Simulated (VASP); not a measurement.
Calculation: revPBE GGA, VASP's PBE PAW potentials (set 64) (plane waves; VASP).

A VASP calculation is set up with these files.

INCAR:
```
ALGO = Normal
EDIFF = 1E-6
ENCUT = 300
GGA = RE
ISIF = 2
ISMEAR = -1
LASPH = .TRUE.
LCHARG = .FALSE.
LMAXMIX = 4
LREAL = .FALSE.
LWAVE = .FALSE.
NELM = 100
PREC = Accurate
SIGMA = 0.02
SYSTEM = RuSi
```

File POSCAR:
```
RuSi
1
    4.7000000000     0.0000000000     0.0000000000
    0.0000000000     4.7000000000     0.0000000000
    0.0000000000     0.0000000000     4.7000000000
Si Ru
4 4
Direct
  0.1585640000   0.3321640000   0.6550740000
  0.6608270000   0.1596980000   0.3389020000
  0.8477150000   0.8412520000   0.8329550000
  0.3380430000   0.6645870000   0.1716200000
  0.8736190000   0.6233590000   0.3725680000
  0.3644030000   0.8749130000   0.6256570000
  0.1319590000   0.1244130000   0.1313790000
  0.6248710000   0.3796160000   0.8718440000
```

**KPOINTS**
```
kpoints
0
Gamma
  4 4 4
0 0 0
```

POTCAR, in this order: Si Ru_pv (PBE.64 set). Program: vasp_std.

At this cut-off the stress carries a Pulay error, which pulls relaxed volumes low.

Problem. Predict the energy per atom (σ→0), pressure, largest force.

Solution. 
| Property | Result |
|---|---|
| energy per atom (σ→0) | -7.561 eV/atom |
| pressure | 8.59 GPa |
| largest force | 1.230 eV/Å |

File OSZICAR:
```
...
DAV:   9    -0.604851224845E+02    0.13275E+00   -0.58868E-01  3576   0.569E+00    0.602E-01
DAV:  10    -0.604860104751E+02   -0.88799E-03   -0.23987E-02  3557   0.970E-01    0.438E-01
DAV:  11    -0.604858884220E+02    0.12205E-03   -0.55000E-03  3608   0.724E-01    0.320E-01
DAV:  12    -0.604855928347E+02    0.29559E-03   -0.30555E-03  3567   0.510E-01    0.962E-02
DAV:  13    -0.604855035138E+02    0.89321E-04   -0.49148E-04  3589   0.217E-01    0.361E-02
DAV:  14    -0.604854987594E+02    0.47544E-05   -0.39366E-05  3560   0.404E-02    0.122E-02
DAV:  15    -0.604854989282E+02   -0.16878E-06   -0.86208E-06  3312   0.283E-02
   1 F= -.60485499E+02 E0= -.60484964E+02  d E =-.107048E-02
```

The structure is a typed RuSi crystal. The cell was not relaxed at this level, atoms are displaced from their ideal sites.
